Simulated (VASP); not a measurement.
All values below come from optB88-vdW, VASP's PBE PAW potentials (set 64) (plane waves; VASP 6.6.1).

Input for VASP

File POSCAR:
```
MnSb
1
    2.0407465225    -3.5346767414    -0.0000000000
    2.0407465225     3.5346767414     0.0000000000
    0.0000000000     0.0000000000     5.5985083838
Mn Sb
2 2
Direct
  0.0000000000   0.0000000000   0.5000000000
  0.0000000000   0.0000000000   0.0000000000
  0.3333330000   0.6666670000   0.2500000000
  0.6666670000   0.3333330000   0.7500000000
```

KPOINTS:
```
Automatic
0
gamma
  8 8 5
```

INCAR:
```
! general
SYSTEM    =  MnSb
PREC      =  Accurate
ENCUT     =  520
LREAL     =  .FALSE.
LASPH     =  .TRUE.

! electronic loop
EDIFF     =  1E-6
NELM      =  100
ALGO      =  Normal
LMAXMIX   =  4

! smearing
ISMEAR    =  1
SIGMA     =  0.1

! functional
GGA       =  BO
LUSE_VDW  =  .TRUE.
AGGAC     =  0.0
PARAM1    =  0.1833333333
PARAM2    =  0.22

! spin
ISPIN     =  2
MAGMOM    =  2*3.1 2*-0.1

! ions
IBRION    =  2
NSW       =  60
ISIF      =  3
EDIFFG    =  -0.02

! output
LWAVE     =  .FALSE.
LCHARG    =  .FALSE.
LORBIT    =  10
```

POTCAR, in this order: Mn_pv Sb (PBE.64 set). Program: vasp_std.

Output of the run:

OUTCAR:
```
 ion  position               nearest neighbor table
   1  0.000  0.000  0.500-   3 2.74   4 2.74   4 2.74   3 2.74   4 2.74   3 2.74   2 2.80   2 2.80
  LATTYP: Found a hexagonal cell.
 ALAT       =     4.0814931135
 C/A-ratio  =     1.3716814480
 Subroutine PRICEL returns:
 Original cell was already a primitive cell.
 Subroutine GETGRP returns: Found 24 space group operations
The static configuration has the point symmetry D_3d.
 The point group associated with its full space group is D_6h.
The dynamic configuration has the point symmetry D_3d.
The overall configuration has the point symmetry D_3d.
 Subroutine INISYM returns: Found 24 space group operations
 Subroutine IBZKPT returns following result:
 Found     30 irreducible k-points:

 Following reciprocal coordinates:
            Coordinates               Weight
  0.000000  0.000000  0.000000      1.000000
  0.125000  0.000000  0.000000      6.000000
  0.250000  0.000000  0.000000      6.000000
  0.375000  0.000000  0.000000      6.000000
  0.500000  0.000000  0.000000      3.000000
  0.125000  0.125000  0.000000      6.000000
  0.250000  0.125000  0.000000     12.000000
...
```

File OSZICAR:
```
       N       E                     dE             d eps       ncg     rms          rms(c)
DAV:   1     0.318870703152E+03    0.31887E+03   -0.19468E+04  3408   0.146E+03
DAV:   2     0.139746022195E+00   -0.31873E+03   -0.30877E+03  3103   0.391E+02
DAV:   3    -0.164990200495E+02   -0.16639E+02   -0.16078E+02  3703   0.963E+01
DAV:   4    -0.168747240166E+02   -0.37570E+00   -0.37486E+00  3261   0.138E+01
DAV:   5    -0.168821317599E+02   -0.74077E-02   -0.74061E-02  3569   0.232E+00    0.138E+01
DAV:   6    -0.183883188009E+02   -0.15062E+01   -0.29526E+01  3193   0.537E+01    0.187E+01
DAV:   7    -0.153232179939E+02    0.30651E+01   -0.12598E+01  3121   0.381E+01    0.535E+00
DAV:   8    -0.153940978980E+02   -0.70880E-01   -0.65118E-01  3110   0.441E+00    0.261E+00
DAV:   9    -0.153885696020E+02    0.55283E-02   -0.16943E-01  3230   0.336E+00    0.113E+00
DAV:  10    -0.153926441216E+02   -0.40745E-02   -0.14704E-02  3290   0.874E-01    0.668E-01
DAV:  11    -0.153927490540E+02   -0.10493E-03   -0.14033E-03  3353   0.290E-01    0.354E-01
DAV:  12    -0.153928827775E+02   -0.13372E-03   -0.77146E-04  3540   0.236E-01    0.141E-01
DAV:  13    -0.153929071774E+02   -0.24400E-04   -0.12224E-04  3150   0.927E-02    0.797E-02
DAV:  14    -0.153929145679E+02   -0.73905E-05   -0.31782E-05  3228   0.438E-02    0.300E-02
DAV:  15    -0.153929113735E+02    0.31944E-05   -0.30194E-06  2429   0.183E-02    0.105E-02
DAV:  16    -0.153929105242E+02    0.84923E-06   -0.49534E-07  1548   0.550E-03
   1 F= -.15392911E+02 E0= -.15393234E+02  d E =-.153929E+02  mag=     6.2385
```

**OUTCAR**
```
------------------------ aborting loop because EDIFF is reached ----------------------------------------
  FORCE on cell =-STRESS in cart. coord.  units (eV):
  Direction    XX          YY          ZZ          XY          YZ          ZX
  --------------------------------------------------------------------------------------
  Total       -0.0375485     -0.0375485      0.0030322      0.0000000      0.0000000      0.0000000
  in kB       -0.7448387     -0.7448388      0.0601489      0.0000000      0.0000000      0.0000000
  external PRESSURE =      -0.4765095 kB  Pullay stress =       0.0000000 kB
  volume of cell :       80.77
      direct lattice vectors                 reciprocal lattice vectors
     2.040746523 -3.534676741  0.000000000     0.245008380 -0.141455651  0.000000000
     2.040746523  3.534676741  0.000000000     0.245008380  0.141455651  0.000000000
     0.000000000  0.000000000  5.598508384     0.000000000  0.000000000  0.178619006
 POSITION                                       TOTAL-FORCE (eV/Angst)
 -----------------------------------------------------------------------------------
      0.00000      0.00000      2.79925        -0.000000      0.000000     -0.000000
      0.00000      0.00000      0.00000         0.000000     -0.000000     -0.000000
      2.04075      1.17823      1.39963         0.000000      0.000000     -0.000000
      2.04075     -1.17823      4.19888         0.000000      0.000000      0.000000
 -----------------------------------------------------------------------------------
    total drift:                                0.000000      0.000000      0.000000
  FREE ENERGIE OF THE ION-ELECTRON SYSTEM (eV)
  ---------------------------------------------------
  free  energy   TOTEN  =       -15.3929105242 eV

  energy  without entropy=      -15.3938814808  energy(sigma->0) =      -15.39323418

 total charge

# of ion       s       p       d       tot
------------------------------------------
    1        0.287   6.232   5.117  11.635
    2        0.287   6.232   5.117  11.635
    3        1.146   1.304   0.049   2.498
    4        1.146   1.304   0.049   2.498
--------------------------------------------------
tot          2.864  15.071  10.331  28.266

 magnetization (x)

# of ion       s       p       d       tot
------------------------------------------
    1        0.031   0.026   3.090   3.147
    2        0.031   0.026   3.090   3.147
    3        0.005  -0.128   0.007  -0.116
    4        0.005  -0.128   0.007  -0.116
--------------------------------------------------
tot          0.072  -0.204   6.194   6.062

 reached required accuracy - stopping structural energy minimisation
```
(Selected blocks of OUTCAR.)

The compound is MnSb in the NiAs type structure. It was relaxed first, which changed the volume by -6 %. The start is the result of an earlier pass.
